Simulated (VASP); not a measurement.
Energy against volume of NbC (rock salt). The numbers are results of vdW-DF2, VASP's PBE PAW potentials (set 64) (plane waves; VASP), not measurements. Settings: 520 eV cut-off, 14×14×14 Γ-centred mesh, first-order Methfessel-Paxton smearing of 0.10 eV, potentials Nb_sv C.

```tsv
V (Å³/atom)	E (eV/atom)
11.200	-7.37075
11.557	-7.40042
11.915	-7.40975
12.272	-7.40173
```

Fit these four points and predict the energy of the run at 12.630 Å³/atom.

A cubic in V^(−2/3), the third-order Birch-Murnaghan form, passes through the four points with V0 = 11.92 Å³/atom and B0 = 258 GPa, and gives -7.3789 eV/atom there. The run gave -7.3789 eV/atom, -0.0 meV/atom from the fit; all five points give B0 = 258 GPa.

The compound is NbC in the rock salt structure. It was relaxed first, which changed the volume by +7 %.
